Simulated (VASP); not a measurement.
These are LDA (Ceperley-Alder, Perdew-Zunger), VASP's LDA PAW potentials (set 64) (plane waves; VASP) values and carry that method's errors.

VASP ran on this input.

### KPOINTS
```
Automatic mesh
0
Gamma
4 4 4
0 0 0
```

POSCAR:
```
CsSnI3
1
    6.0249087090    -0.0000000000     0.0000000000
    0.0000000000     6.0249087090     0.0000000000
   -0.0000000000    -0.0000000000     6.0249087090
Cs Sn I
1 1 3
Direct
  0.0000000000   0.0000000000   0.0000000000
  0.5000000000   0.5000000000   0.5000000000
  0.5000000000   0.0000000000   0.5000000000
  0.0000000000   0.5000000000   0.5000000000
  0.5000000000   0.5000000000   0.0000000000
```

### INCAR
```
SYSTEM  =  CsSnI3
PREC  =  Accurate; ENCUT  =  520; LREAL  =  F
LASPH  =  T
EDIFF  =  1E-6; NELM  =  100; ALGO  =  Normal
LMAXMIX  =  4
ISMEAR  =  0; SIGMA  =  0.05
IBRION  =  2; NSW  =  60; ISIF  =  3
EDIFFG  =  -0.02
LWAVE  =  F; LCHARG  =  F
```

POTCAR, in this order: Cs_sv Sn_d I (LDA.64 set). Program: vasp_std.

The run wrote:

File OUTCAR:
```
 ion  position               nearest neighbor table
   1  0.000  0.000  0.000-
   2  0.500  0.500  0.500-   3 3.01   4 3.01   5 3.01   5 3.01   3 3.01   4 3.01
   3  0.500  0.000  0.500-   2 3.01   2 3.01
   4  0.000  0.500  0.500-   2 3.01   2 3.01
   5  0.500  0.500  0.000-   2 3.01   2 3.01
  LATTYP: Found a simple cubic cell.
 ALAT       =     6.0249087090
 Subroutine PRICEL returns:
 Original cell was already a primitive cell.
 Subroutine GETGRP returns: Found 48 space group operations
The static configuration has the point symmetry O_h .
The dynamic configuration has the point symmetry O_h .
 Subroutine INISYM returns: Found 48 space group operations
 Subroutine IBZKPT returns following result:
 Found     10 irreducible k-points:

 Following reciprocal coordinates:
            Coordinates               Weight
  0.000000  0.000000  0.000000      1.000000
  0.250000  0.000000  0.000000      6.000000
  0.500000  0.000000  0.000000      3.000000
  0.250000  0.250000  0.000000     12.000000
  0.500000  0.250000  0.000000     12.000000
  0.500000  0.500000  0.000000      3.000000
  0.250000  0.250000  0.250000      8.000000
  0.500000  0.250000  0.250000     12.000000
  0.500000  0.500000  0.250000      6.000000
  0.500000  0.500000  0.500000      1.000000
   k-points           NKPTS =     10   k-points in BZ     NKDIM =     10   number of bands    NBANDS=     26
   number of dos      NEDOS =    301   number of ions     NIONS =      5
   total plane-waves  NPLWV = 110592
   dimension x,y,z NGX =    48 NGY =   48 NGZ =   48
   dimension x,y,z NGXF=    96 NGYF=   96 NGZF=   96
   ions per type =               1   1   3
   PREC   = accura    normal or accurate (medium, high low for compatibility)
   ISTART =      0    job   : 0-new  1-cont  2-samecut
   ICHARG =      2    charge: 1-file 2-atom 10-const
   ISPIN  =      1    spin polarized calculation?
   LNONCOLLINEAR =      F non collinear calculations
...
```

**OSZICAR**
```
       N       E                     dE             d eps       ncg     rms          rms(c)
DAV:   1     0.368641917071E+03    0.36864E+03   -0.18511E+04   520   0.155E+03
DAV:   2     0.325497469434E+02   -0.33609E+03   -0.32867E+03   596   0.320E+02
DAV:   3    -0.139759181492E+02   -0.46526E+02   -0.46134E+02   634   0.128E+02
DAV:   4    -0.161472545143E+02   -0.21713E+01   -0.21664E+01   646   0.316E+01
DAV:   5    -0.162107901816E+02   -0.63536E-01   -0.63335E-01   806   0.526E+00    0.518E+00
DAV:   6    -0.160336396141E+02    0.17715E+00   -0.31597E-01   696   0.329E+00    0.342E+00
DAV:   7    -0.160077406039E+02    0.25899E-01   -0.23100E-01   706   0.218E+00    0.739E-01
DAV:   8    -0.160048046434E+02    0.29360E-02   -0.35859E-02   624   0.129E+00    0.270E-01
DAV:   9    -0.160048071923E+02   -0.25489E-05   -0.14259E-03   700   0.230E-01    0.121E-01
DAV:  10    -0.160047852944E+02    0.21898E-04   -0.52346E-04   636   0.158E-01    0.438E-02
DAV:  11    -0.160047682923E+02    0.17002E-04   -0.12500E-04   652   0.770E-02    0.928E-03
DAV:  12    -0.160047684980E+02   -0.20565E-06   -0.15388E-05   676   0.267E-02    0.125E-02
DAV:  13    -0.160047682971E+02    0.20090E-06   -0.54122E-07   436   0.521E-03
   1 F= -.16004768E+02 E0= -.16004166E+02  d E =-.160048E+02
       N       E                     dE             d eps       ncg     rms          rms(c)
DAV:   1    -0.160425950553E+02   -0.37827E-01   -0.76792E-01   650   0.813E+00    0.102E+00
DAV:   2    -0.160145380733E+02    0.28057E-01   -0.50412E-02   648   0.214E+00    0.435E-01
DAV:   3    -0.160075490707E+02    0.69890E-02   -0.20866E-02   692   0.118E+00    0.162E-01
DAV:   4    -0.160073001414E+02    0.24893E-03   -0.55591E-04   570   0.159E-01    0.137E-01
DAV:   5    -0.160071719775E+02    0.12816E-03   -0.21790E-04   774   0.121E-01    0.352E-02
DAV:   6    -0.160071654937E+02    0.64837E-05   -0.42502E-05   656   0.634E-02    0.636E-03
DAV:   7    -0.160071651947E+02    0.29902E-06   -0.14504E-06   366   0.781E-03
   2 F= -.16007165E+02 E0= -.16006561E+02  d E =-.239690E-02
```

**OUTCAR**
```
------------------------ aborting loop because EDIFF is reached ----------------------------------------
  FORCE on cell =-STRESS in cart. coord.  units (eV):
  Direction    XX          YY          ZZ          XY          YZ          ZX
  --------------------------------------------------------------------------------------
  Total        0.0598618      0.0598618      0.0598618     -0.0000000     -0.0000000      0.0000000
  in kB        0.4338093      0.4338093      0.4338093     -0.0000000     -0.0000000      0.0000000
  external PRESSURE =       0.4338093 kB  Pullay stress =       0.0000000 kB
  volume of cell :      221.09
      direct lattice vectors                 reciprocal lattice vectors
     6.046727710 -0.000000000  0.000000000     0.165378705  0.000000000  0.000000000
    -0.000000000  6.046727710  0.000000000     0.000000000  0.165378705  0.000000000
    -0.000000000 -0.000000000  6.046727710    -0.000000000 -0.000000000  0.165378705
 POSITION                                       TOTAL-FORCE (eV/Angst)
 -----------------------------------------------------------------------------------
      0.00000      0.00000      0.00000        -0.000000      0.000000      0.000000
      3.02336      3.02336      3.02336         0.000000     -0.000000      0.000000
      3.02336     -0.00000      3.02336        -0.000000      0.000000      0.000000
     -0.00000      3.02336      3.02336        -0.000000      0.000000      0.000000
      3.02336      3.02336      0.00000        -0.000000      0.000000      0.000000
 -----------------------------------------------------------------------------------
    total drift:                                0.000000     -0.000000     -0.000000
  FREE ENERGIE OF THE ION-ELECTRON SYSTEM (eV)
  ---------------------------------------------------
  free  energy   TOTEN  =       -16.0071651947 eV

  energy  without entropy=      -16.0059567986  energy(sigma->0) =      -16.00656100

 reached required accuracy - stopping structural energy minimisation
```
(Selected blocks of OUTCAR.)

File CONTCAR:
```
CsSnI3
   1.00000000000000
     6.0467277102559311   -0.0000000000000000    0.0000000000000000
    -0.0000000000000000    6.0467277102559311    0.0000000000000000
    -0.0000000000000000   -0.0000000000000000    6.0467277102559311
  Cs              Sn              I
     1     1     3
Direct
     0.0000000000000000    0.0000000000000000    0.0000000000000000
     0.5000000000000000    0.5000000000000000    0.5000000000000000
     0.5000000000000000    0.0000000000000000    0.5000000000000000
     0.0000000000000000    0.5000000000000000    0.5000000000000000
     0.5000000000000000    0.5000000000000000    0.0000000000000000
```

The compound is CsSnI3 in the cubic perovskite structure, the ideal cubic form; the compound distorts at low or room temperature. This run relaxes it. Symmetry was kept, so distortions that lower it aren't found. The start is the result of an earlier pass.
